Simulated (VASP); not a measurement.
Level of theory: PBEsol GGA, VASP's PBE PAW potentials (set 64) (plane waves; VASP 6.6.1).

Input for VASP

INCAR:
```
! general
SYSTEM  = Sb
PREC    = Accurate
ENCUT   = 500   ! plane-wave cut-off (eV)
LREAL   = .FALSE.   ! projection in real space or not
LASPH   = .TRUE.

! electronic loop
EDIFF   = 1E-6
NELM    = 100   ! most electronic steps
ALGO    = Normal   ! blocked Davidson
LMAXMIX = 4   ! l cut-off of mixed one-centre charges

! smearing
ISMEAR  = 1   ! Methfessel-Paxton
SIGMA   = 0.1

! functional
GGA     = PS   ! PBEsol

! ions
IBRION  = 2
NSW     = 40   ! most ionic steps
ISIF    = 3   ! ions, shape and volume
EDIFFG  = -0.02
PSTRESS = 50   ! kbar

! output
LWAVE   = .FALSE.
LCHARG  = .FALSE.
```

File KPOINTS:
```
Automatic mesh
0
Gamma
11 11 11
0 0 0
```

### POSCAR
```
Sb
1.0
  3.6995759364  -2.1241182864  -0.0665891558
  3.6995759364   2.1241182864  -0.0665891558
  2.5428705887   0.0000000000   3.4259278601
Sb
2
Cartesian
  2.3949004097   0.0000000000   0.7931793833
  7.5471220518   0.0000000000   2.4995701652
```

POTCAR, in this order: Sb (PBE.64 set). Program: vasp_std.

Unless said otherwise, spin-orbit coupling is left out, though it shifts the bands of the heavy elements here.

Problem. Estimate the energy per atom (σ→0), band gap (on the k-mesh).

Solution. 
```yaml
energy per atom (σ→0): -4524 meV/atom
band gap (on the k-mesh): none (metal, semimetal or under 0.01 eV)
```

File OSZICAR:
```
...
DAV:   4    -0.904558266955E+01    0.22445E-06   -0.21842E-06  2781   0.131E-02
   4 F= -.73455062E+01 E0= -.73455714E+01  d E =-.622693E-04
       N       E                     dE             d eps       ncg     rms          rms(c)
DAV:   1    -0.904862207409E+01   -0.30392E-02   -0.22433E-03  2853   0.273E-01    0.324E-02
DAV:   2    -0.904859753725E+01    0.24537E-04   -0.48804E-05  2783   0.551E-02    0.178E-02
DAV:   3    -0.904858158418E+01    0.15953E-04   -0.29205E-05  2905   0.296E-02    0.551E-03
DAV:   4    -0.904858161322E+01   -0.29047E-07   -0.32033E-07  1471   0.521E-03
   5 F= -.73455616E+01 E0= -.73456537E+01  d E =-.117672E-03
```

The compound is Sb in the a7 structure. This run relaxes it under an external pressure of 5 GPa. The volume ends at 27.29 Å³/atom, almost that of the starting cell. F and E0 in OSZICAR's summary lines include the pressure-volume term, which the energy per atom above leaves out. Symmetry was kept, so distortions that lower it aren't found.
